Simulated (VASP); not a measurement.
All values below come from PBE GGA, VASP's PBE PAW potentials (set 64) (plane waves; VASP).

A VASP calculation is set up with these files.

File KPOINTS:
```
Automatic
0
gamma
  1 1 1
0 0 0
```

**POSCAR**
```
C32Si31
1.0
  8.7583314357   0.0000000000   0.0000000000
  0.0000000000   8.7583314357   0.0000000000
  0.0000000000   0.0000000000   8.7583314357
Si C
31 32
Direct
  0.5000000000   0.0000000000   0.0000000000
  0.7500000000   0.2500000000   0.0000000000
  0.7500000000   0.0000000000   0.2500000000
  0.0000000000   0.0000000000   0.0000000000
  0.2500000000   0.2500000000   0.0000000000
  0.5000000000   0.5000000000   0.0000000000
  0.7500000000   0.7500000000   0.0000000000
  0.2500000000   0.0000000000   0.2500000000
  0.4972140000   0.2450620000   0.2548990000
  0.7487510000   0.4986100000   0.2517380000
  0.5000000000   0.0000000000   0.5000000000
  0.7530920000   0.2478430000   0.5054840000
  0.7500000000   0.0000000000   0.7500000000
  0.0000000000   0.5000000000   0.0000000000
  0.2500000000   0.7500000000   0.0000000000
  0.0000000000   0.2500000000   0.2500000000
  0.2464360000   0.5025720000   0.2513470000
  0.5009670000   0.7511950000   0.2477850000
  0.0000000000   0.0000000000   0.5000000000
  0.2545540000   0.2490840000   0.5005970000
  0.7472710000   0.7453040000   0.5019940000
  0.2500000000   0.0000000000   0.7500000000
  0.4975690000   0.2508450000   0.7516880000
  0.7485470000   0.4992160000   0.7487720000
  0.0000000000   0.7500000000   0.2500000000
  0.0000000000   0.5000000000   0.5000000000
  0.2498400000   0.7453320000   0.4997760000
  0.0000000000   0.2500000000   0.7500000000
  0.2466570000   0.4957410000   0.7510680000
  0.5000840000   0.7450840000   0.7446970000
  0.0000000000   0.7500000000   0.7500000000
  0.6250000000   0.1250000000   0.1250000000
  0.8750000000   0.3750000000   0.1250000000
  0.8750000000   0.1250000000   0.3750000000
  0.1250000000   0.1250000000   0.1250000000
  0.3750000000   0.3750000000   0.1250000000
  0.6250000000   0.6250000000   0.1250000000
  0.8750000000   0.8750000000   0.1250000000
  0.3750000000   0.1250000000   0.3750000000
  0.6255350000   0.3803590000   0.3795560000
  0.8750000000   0.6250000000   0.3750000000
  0.6250000000   0.1250000000   0.6250000000
  0.8750000000   0.3750000000   0.6250000000
  0.8750000000   0.1250000000   0.8750000000
  0.1250000000   0.6250000000   0.1250000000
  0.3750000000   0.8750000000   0.1250000000
  0.1250000000   0.3750000000   0.3750000000
  0.3762130000   0.6271890000   0.3754630000
  0.6250000000   0.8750000000   0.3750000000
  0.1250000000   0.1250000000   0.6250000000
  0.3763920000   0.3803710000   0.6268990000
  0.6243910000   0.6218400000   0.6294230000
  0.8750000000   0.8750000000   0.6250000000
  0.3750000000   0.1250000000   0.8750000000
  0.6250000000   0.3750000000   0.8750000000
  0.8750000000   0.6250000000   0.8750000000
  0.1250000000   0.8750000000   0.3750000000
  0.1250000000   0.6250000000   0.6250000000
  0.3750000000   0.8750000000   0.6250000000
  0.1250000000   0.3750000000   0.8750000000
  0.3750000000   0.6250000000   0.8750000000
  0.6250000000   0.8750000000   0.8750000000
  0.1250000000   0.8750000000   0.8750000000
```

INCAR:
```
ALGO = Fast
EDIFF = 1E-5
EDIFFG = -0.03
ENCUT = 400
GGA = PE
IBRION = 2
ISIF = 2
ISMEAR = 0
ISPIN = 2
ISYM = 0
LASPH = .TRUE.
LCHARG = .FALSE.
LORBIT = 10
LREAL = Auto
LWAVE = .TRUE.
MAGMOM = 63*0.0317
NELECT = 254.0
NELM = 100
NELMIN = 4
NSW = 60
NUPDOWN = 2
PREC = Normal
SIGMA = 0.05
SYSTEM = C32Si31
```

POTCAR, in this order: Si C (PBE.64 set). Program: vasp_gam.

The run wrote:

OSZICAR:
```
...
RMM:   4    -0.448195947933E+03    0.45731E-03   -0.13931E-02   644   0.275E-01    0.324E-01
RMM:   5    -0.448196326575E+03   -0.37864E-03   -0.67561E-03   648   0.159E-01    0.273E-01
RMM:   6    -0.448195670079E+03    0.65650E-03   -0.26467E-03   644   0.100E-01    0.153E-01
RMM:   7    -0.448195776268E+03   -0.10619E-03   -0.14401E-03   655   0.633E-02    0.897E-02
RMM:   8    -0.448195715249E+03    0.61019E-04   -0.25070E-04   645   0.331E-02    0.314E-02
RMM:   9    -0.448195731382E+03   -0.16133E-04   -0.12378E-04   606   0.197E-02    0.293E-02
RMM:  10    -0.448195720020E+03    0.11362E-04   -0.24838E-05   417   0.102E-02    0.997E-03
RMM:  11    -0.448195720861E+03   -0.84030E-06   -0.10629E-05   396   0.570E-03
   3 F= -.44819572E+03 E0= -.44818737E+03  d E =-.819358E+00  mag=     2.0000
       N       E                     dE             d eps       ncg     rms          rms(c)
DAV:   1    -0.448398719207E+03   -0.20300E+00   -0.44819E+01   672   0.158E+01    0.177E+00
RMM:   2    -0.448433211253E+03   -0.34492E-01   -0.67717E-01   640   0.202E+00    0.823E-01
RMM:   3    -0.448432504031E+03    0.70722E-03   -0.11490E-01   643   0.797E-01    0.501E-01
RMM:   4    -0.448435729501E+03   -0.32255E-02   -0.32941E-02   647   0.390E-01    0.247E-01
RMM:   5    -0.448436128635E+03   -0.39913E-03   -0.63426E-03   683   0.164E-01    0.147E-01
RMM:   6    -0.448436147567E+03   -0.18932E-04   -0.12059E-03   663   0.783E-02    0.675E-02
RMM:   7    -0.448436180909E+03   -0.33342E-04   -0.40855E-04   667   0.413E-02    0.288E-02
RMM:   8    -0.448436187286E+03   -0.63777E-05   -0.73547E-05   551   0.196E-02
   4 F= -.44843619E+03 E0= -.44843452E+03  d E =-.240466E+00  mag=     2.0000
       N       E                     dE             d eps       ncg     rms          rms(c)
DAV:   1    -0.448439032484E+03   -0.28516E-02   -0.79755E-01   752   0.211E+00    0.244E-01
RMM:   2    -0.448439622657E+03   -0.59017E-03   -0.11778E-02   640   0.267E-01    0.111E-01
RMM:   3    -0.448439627023E+03   -0.43655E-05   -0.21028E-03   642   0.106E-01    0.725E-02
RMM:   4    -0.448439692751E+03   -0.65729E-04   -0.62864E-04   653   0.512E-02    0.421E-02
RMM:   5    -0.448439697569E+03   -0.48174E-05   -0.97414E-05   641   0.224E-02
   5 F= -.44843970E+03 E0= -.44843841E+03  d E =-.243977E+00  mag=     2.0000
       N       E                     dE             d eps       ncg     rms          rms(c)
DAV:   1    -0.448512231869E+03   -0.72539E-01   -0.20918E+01   672   0.107E+01    0.123E+00
RMM:   2    -0.448537904848E+03   -0.25673E-01   -0.34954E-01   640   0.146E+00    0.596E-01
RMM:   3    -0.448538367070E+03   -0.46222E-03   -0.53637E-02   641   0.567E-01    0.359E-01
RMM:   4    -0.448539495617E+03   -0.11285E-02   -0.17318E-02   649   0.278E-01    0.176E-01
RMM:   5    -0.448539826067E+03   -0.33045E-03   -0.30304E-03   699   0.120E-01    0.104E-01
RMM:   6    -0.448539868753E+03   -0.42686E-04   -0.57872E-04   672   0.531E-02    0.486E-02
RMM:   7    -0.448539886355E+03   -0.17603E-04   -0.14688E-04   643   0.276E-02    0.140E-02
RMM:   8    -0.448539889856E+03   -0.35009E-05   -0.37327E-05   443   0.135E-02
   6 F= -.44853989E+03 E0= -.44853957E+03  d E =-.100192E+00  mag=     2.0000
       N       E                     dE             d eps       ncg     rms          rms(c)
DAV:   1    -0.448539943787E+03   -0.57431E-04   -0.15788E-02   784   0.292E-01    0.356E-02
RMM:   2    -0.448539966920E+03   -0.23134E-04   -0.28350E-04   640   0.416E-02    0.168E-02
RMM:   3    -0.448539968622E+03   -0.17018E-05   -0.47391E-05   489   0.163E-02    0.108E-02
RMM:   4    -0.448539969360E+03   -0.73736E-06   -0.11393E-05   390   0.757E-03
   7 F= -.44853997E+03 E0= -.44853966E+03  d E =-.100272E+00  mag=     2.0000
       N       E                     dE             d eps       ncg     rms          rms(c)
DAV:   1    -0.448560874289E+03   -0.20906E-01   -0.62778E+00   656   0.626E+00    0.679E-01
RMM:   2    -0.448566162969E+03   -0.52887E-02   -0.10605E-01   640   0.812E-01    0.315E-01
RMM:   3    -0.448565636003E+03    0.52697E-03   -0.17856E-02   641   0.325E-01    0.185E-01
RMM:   4    -0.448566051809E+03   -0.41581E-03   -0.47331E-03   648   0.155E-01    0.103E-01
RMM:   5    -0.448566151166E+03   -0.99357E-04   -0.89208E-04   693   0.673E-02    0.585E-02
RMM:   6    -0.448566160328E+03   -0.91620E-05   -0.18039E-04   659   0.308E-02    0.265E-02
RMM:   7    -0.448566165215E+03   -0.48870E-05   -0.45012E-05   490   0.152E-02
   8 F= -.44856617E+03 E0= -.44856533E+03  d E =-.261959E-01  mag=     2.0000
       N       E                     dE             d eps       ncg     rms          rms(c)
DAV:   1    -0.448566235023E+03   -0.74695E-04   -0.17939E-02   768   0.335E-01    0.377E-02
RMM:   2    -0.448566247647E+03   -0.12624E-04   -0.29635E-04   640   0.429E-02    0.168E-02
RMM:   3    -0.448566245033E+03    0.26139E-05   -0.49355E-05   505   0.171E-02    0.973E-03
RMM:   4    -0.448566245705E+03   -0.67192E-06   -0.11089E-05   387   0.781E-03
   9 F= -.44856625E+03 E0= -.44856545E+03  d E =-.262763E-01  mag=     2.0000
       N       E                     dE             d eps       ncg     rms          rms(c)
DAV:   1    -0.448572780693E+03   -0.65357E-02   -0.19067E+00   656   0.356E+00    0.379E-01
RMM:   2    -0.448574710792E+03   -0.19301E-02   -0.36822E-02   640   0.483E-01    0.178E-01
RMM:   3    -0.448574537427E+03    0.17336E-03   -0.62321E-03   645   0.188E-01    0.104E-01
RMM:   4    -0.448574564784E+03   -0.27357E-04   -0.17023E-03   657   0.905E-02    0.626E-02
RMM:   5    -0.448574613462E+03   -0.48678E-04   -0.29822E-04   679   0.408E-02    0.319E-02
RMM:   6    -0.448574617784E+03   -0.43219E-05   -0.64273E-05   546   0.183E-02
  10 F= -.44857462E+03 E0= -.44857411E+03  d E =-.837208E-02  mag=     2.0000
       N       E                     dE             d eps       ncg     rms          rms(c)
DAV:   1    -0.448574675133E+03   -0.61670E-04   -0.13494E-02   768   0.300E-01    0.322E-02
RMM:   2    -0.448574687104E+03   -0.11972E-04   -0.24685E-04   640   0.399E-02    0.149E-02
RMM:   3    -0.448574685298E+03    0.18064E-05   -0.39854E-05   466   0.153E-02    0.883E-03
RMM:   4    -0.448574685259E+03    0.39046E-07   -0.88057E-06   383   0.699E-03
  11 F= -.44857469E+03 E0= -.44857416E+03  d E =-.843955E-02  mag=     2.0000
       N       E                     dE             d eps       ncg     rms          rms(c)
DAV:   1    -0.448576262643E+03   -0.15773E-02   -0.39210E-01   688   0.165E+00    0.167E-01
RMM:   2    -0.448576380673E+03   -0.11803E-03   -0.62435E-03   640   0.197E-01    0.733E-02
RMM:   3    -0.448576308552E+03    0.72121E-04   -0.11747E-03   643   0.801E-02    0.385E-02
RMM:   4    -0.448576326393E+03   -0.17841E-04   -0.28604E-04   654   0.379E-02    0.241E-02
RMM:   5    -0.448576334155E+03   -0.77618E-05   -0.50416E-05   517   0.170E-02
  12 F= -.44857633E+03 E0= -.44857591E+03  d E =-.164890E-02  mag=     2.0000
       N       E                     dE             d eps       ncg     rms          rms(c)
DAV:   1    -0.448576372923E+03   -0.46530E-04   -0.67520E-03   768   0.217E-01    0.219E-02
RMM:   2    -0.448576373813E+03   -0.89005E-06   -0.99524E-05   640   0.250E-02    0.894E-03
RMM:   3    -0.448576372099E+03    0.17141E-05   -0.18140E-05   387   0.984E-03    0.451E-03
RMM:   4    -0.448576372241E+03   -0.14199E-06   -0.31805E-06   374   0.412E-03
  13 F= -.44857637E+03 E0= -.44857594E+03  d E =-.168698E-02  mag=     2.0000
       N       E                     dE             d eps       ncg     rms          rms(c)
DAV:   1    -0.448576747981E+03   -0.37588E-03   -0.60334E-02   688   0.640E-01    0.676E-02
RMM:   2    -0.448576796886E+03   -0.48905E-04   -0.10658E-03   640   0.821E-02    0.314E-02
RMM:   3    -0.448576791589E+03    0.52965E-05   -0.19079E-04   646   0.328E-02    0.179E-02
RMM:   4    -0.448576794314E+03   -0.27245E-05   -0.52410E-05   498   0.158E-02
  14 F= -.44857679E+03 E0= -.44857634E+03  d E =-.422073E-03  mag=     2.0000
```

**OUTCAR**
```
------------------------ aborting loop because EDIFF is reached ----------------------------------------
  FORCE on cell =-STRESS in cart. coord.  units (eV):
  Direction    XX          YY          ZZ          XY          YZ          ZX
  --------------------------------------------------------------------------------------
  Total       21.0507881     21.0199263     21.0485372     -0.3543656      0.2905900     -0.2824518
  in kB       50.2012827     50.1276844     50.1959149     -0.8450803      0.6929903     -0.6735824
  external PRESSURE =      50.1749606 kB  Pullay stress =       0.0000000 kB
  volume of cell :      671.84
      direct lattice vectors                 reciprocal lattice vectors
     8.758331436  0.000000000  0.000000000     0.114176999  0.000000000  0.000000000
     0.000000000  8.758331436  0.000000000     0.000000000  0.114176999  0.000000000
     0.000000000  0.000000000  8.758331436     0.000000000  0.000000000  0.114176999
  FREE ENERGIE OF THE ION-ELECTRON SYSTEM (eV)
  ---------------------------------------------------
  free  energy   TOTEN  =      -448.5767943137 eV

  energy  without entropy=     -448.5758790512  energy(sigma->0) =     -448.57633668

 total charge

# of ion       s       p       d       tot
------------------------------------------
    1        0.706   0.981   0.000   1.687
    2        0.700   0.971   0.000   1.672
    3        0.700   0.971   0.000   1.672
    4        0.699   0.972   0.000   1.671
    5        0.700   0.971   0.000   1.671
    6        0.699   0.969   0.000   1.669
    7        0.700   0.971   0.000   1.672
    8        0.700   0.971   0.000   1.672
    9        0.701   0.979   0.000   1.680
   10        0.701   0.979   0.000   1.680
   11        0.699   0.969   0.000   1.669
   12        0.701   0.979   0.000   1.680
   13        0.700   0.971   0.000   1.672
   14        0.706   0.981   0.000   1.687
   15        0.700   0.972   0.000   1.673
   16        0.700   0.971   0.000   1.672
   17        0.701   0.979   0.000   1.681
   18        0.701   0.979   0.000   1.681
   19        0.706   0.981   0.000   1.687
   20        0.701   0.979   0.000   1.680
   21        0.701   0.979   0.000   1.680
   22        0.700   0.972   0.000   1.673
   23        0.701   0.979   0.000   1.681
   24        0.701   0.979   0.000   1.681
   25        0.700   0.971   0.000   1.672
   26        0.699   0.969   0.000   1.669
   27        0.702   0.982   0.000   1.683
   28        0.700   0.971   0.000   1.672
   29        0.702   0.982   0.000   1.683
   30        0.702   0.982   0.000   1.683
   31        0.700   0.972   0.000   1.673
   32        0.837   1.715   0.000   2.553
   33        0.837   1.715   0.000   2.553
   34        0.838   1.715   0.000   2.553
   35        0.834   1.722   0.000   2.555
   36        0.833   1.723   0.000   2.556
   37        0.833   1.723   0.000   2.556
   38        0.834   1.722   0.000   2.555
   39        0.833   1.722   0.000   2.556
   40        0.865   1.631   0.000   2.496
   41        0.833   1.723   0.000   2.556
   42        0.833   1.723   0.000   2.556
   43        0.833   1.723   0.000   2.556
   44        0.834   1.722   0.000   2.555
   45        0.837   1.716   0.000   2.552
   46        0.837   1.716   0.000   2.553
   47        0.839   1.707   0.000   2.546
   48        0.861   1.642   0.000   2.503
   49        0.839   1.707   0.000   2.546
   50        0.837   1.716   0.000   2.552
   51        0.860   1.642   0.000   2.502
   52        0.860   1.641   0.000   2.502
   53        0.837   1.716   0.000   2.552
   54        0.837   1.716   0.000   2.553
   55        0.839   1.707   0.000   2.546
   56        0.837   1.716   0.000   2.552
   57        0.841   1.699   0.000   2.540
   58        0.834   1.725   0.000   2.559
   59        0.834   1.725   0.000   2.559
   60        0.841   1.699   0.000   2.540
   61        0.834   1.725   0.000   2.559
   62        0.841   1.699   0.000   2.540
   63        0.839   1.704   0.000   2.542
--------------------------------------------------
tot         48.596  84.833   0.000 133.428

 magnetization (x)

# of ion       s       p       d       tot
------------------------------------------
    1       -0.001   0.008   0.000   0.007
    2       -0.001  -0.005   0.000  -0.006
    3       -0.001  -0.005   0.000  -0.006
    4       -0.000  -0.004   0.000  -0.005
    5       -0.001  -0.005   0.000  -0.006
    6       -0.000  -0.004   0.000  -0.004
    7       -0.001  -0.005   0.000  -0.006
    8       -0.001  -0.005   0.000  -0.006
    9       -0.002  -0.007   0.000  -0.009
   10       -0.002  -0.007   0.000  -0.009
   11       -0.000  -0.004   0.000  -0.004
   12       -0.002  -0.007   0.000  -0.009
   13       -0.001  -0.005   0.000  -0.006
   14       -0.001   0.008   0.000   0.007
   15       -0.001  -0.006   0.000  -0.007
   16       -0.001  -0.005   0.000  -0.006
   17       -0.002  -0.006   0.000  -0.009
   18       -0.002  -0.006   0.000  -0.009
...
```
(Selected blocks of OUTCAR.)

File CONTCAR:
```
C32Si31
   1.00000000000000
     8.7583314357000006    0.0000000000000000    0.0000000000000000
     0.0000000000000000    8.7583314357000006    0.0000000000000000
     0.0000000000000000    0.0000000000000000    8.7583314357000006
  Si              C
    31    32
Direct
     0.4992329022805723    0.0001611193772152    0.0005606512027519
     0.7506586228668258    0.2490419882646950    0.0013563939934323
     0.7506486135743999    0.0007406702009002    0.2496195515672385
     0.9991972520259613    0.0004547003757056    0.0010713024840511
     0.2507700447249182    0.2491507317811893    0.0007290554729350
     0.4991372905299819    0.5005310324822752    0.0009896628346289
     0.7504748068218119    0.7489589265017859    0.0006542348673722
     0.2506840014545950    0.0002810235733190    0.2497441123240005
     0.4989755964643953    0.2496804892480589    0.2503989633820062
     0.7499291501540560    0.5007138835457295    0.2503442423832625
     0.4991771312250753    0.0003469517235464    0.5011600269595472
     0.7500126121567220    0.2496827598683616    0.5013527233896602
     0.7504690389366594    0.0001535723746636    0.7495322192375153
     0.9994771129537154    0.5004952310211739    0.0006818951327954
     0.2505575273043980    0.7491751137069799    0.0013550274149275
     0.9989581685109156    0.2490906896766529    0.2496392400520439
     0.2511629492993084    0.5000510159839827    0.2508623070412601
     0.4996657729943487    0.7486908273656482    0.2508231673573936
     0.9995928246784370    0.0001056518059266    0.5010118434030670
     0.2512153483405040    0.2505391670994625    0.5006858225465638
     0.7491402101944694    0.7484058528555393    0.5006058224676037
     0.2506592687148671    0.0006607035033735    0.7495872059226949
     0.4996653692257956    0.2505055913902262    0.7491122583024018
     0.7493478000966747    0.4998995639192127    0.7490383845430468
     0.9993921606736197    0.7489758677423368    0.2497311762801585
     0.9993326581106652    0.5005194464010235    0.5011169565245263
     0.2512205131437064    0.7484138651887288    0.5015941460340797
     0.9995768064691184    0.2490722647455950    0.7495966690834459
     0.2511666472617595    0.5012525310004270    0.7490843699957836
     0.4984658703431513    0.7482100927706613    0.7489093057790539
     0.9988557112321834    0.7491287949442045    0.7495500029821124
     0.6248396360939058    0.1237046691474298    0.1243325443883740
     0.8759232337413134    0.3748747320623256    0.1243524048239243
     0.8759768667870409    0.1237508597931101    0.3753963021504243
     0.1249675932952060    0.1247671001728932    0.1253163840970739
     0.3745818895024307    0.3747061738976631    0.1253544432192494
     0.6249113011626504    0.6251654993751166    0.1253401802166956
     0.8748898259780513    0.8746670165311032    0.1252803238359051
     0.3745392025337126    0.1248149846240306    0.3754484337139734
     0.6385319726904578    0.3611102026616697    0.3618270519161039
     0.8748650214486995    0.6251028516725237    0.3754082785509568
     0.6248862616582515    0.1248190104796701    0.6257663197757289
     0.8750627028103308    0.3746421648866797    0.6257614881505826
     0.8749418187087739    0.1246672367063745    0.8753403993682917
     0.1240042909169296    0.6248143417176186    0.1244712445063614
     0.3748848815839176    0.8757755550717116    0.1244785898685299
     0.1246101501261561    0.3744143720718162    0.3749143385977031
     0.3625783291950923    0.6372168479906924    0.3635189572423171
     0.6253271138931952    0.8751652719110204    0.3749164031853751
     0.1242311747345968    0.1238761439460917    0.6253241215786514
     0.3625357641614970    0.3634832295883075    0.6377789910360721
     0.6363152702678138    0.6367754343103464    0.6375334768307571
     0.8756326372218467    0.8755631373749506    0.6252687868228968
     0.3749491114897494    0.1239280125244456    0.8759922763818634
     0.6253744585934864    0.3743510552279266    0.8757536992819109
     0.8757119310574187    0.6247113393894707    0.8760250585206998
     0.1241437610113363    0.8755020260022717    0.3750603477532685
     0.1245135570878421    0.6252534454340223    0.6257396170920667
     0.3745098066169245    0.8750102716685001    0.6256908264378678
     0.1241523579096091    0.3745523462426568    0.8761328257757008
     0.3744096993203740    0.6252222684230986    0.8758780414204119
     0.6250396291323054    0.8753621205461352    0.8759495834213662
     0.1248519665054795    0.8747871581097204    0.8753355190775572
```

At this cut-off the stress carries a Pulay error, which pulls relaxed volumes low. The cell is charged, with a uniform compensating background, so its total energy and pressure depend on the arbitrary zero of the potential: the large pressure printed here is mostly an artefact of that, not a real stress around the vacancy. The supercell is sampled at Γ alone, which is coarse: total energies, pressure and levels can be off, energies of defects by several tenths of an eV.

The cell is a supercell with a defect, built from SiC (zinc blende): vac_Si, charge -2.
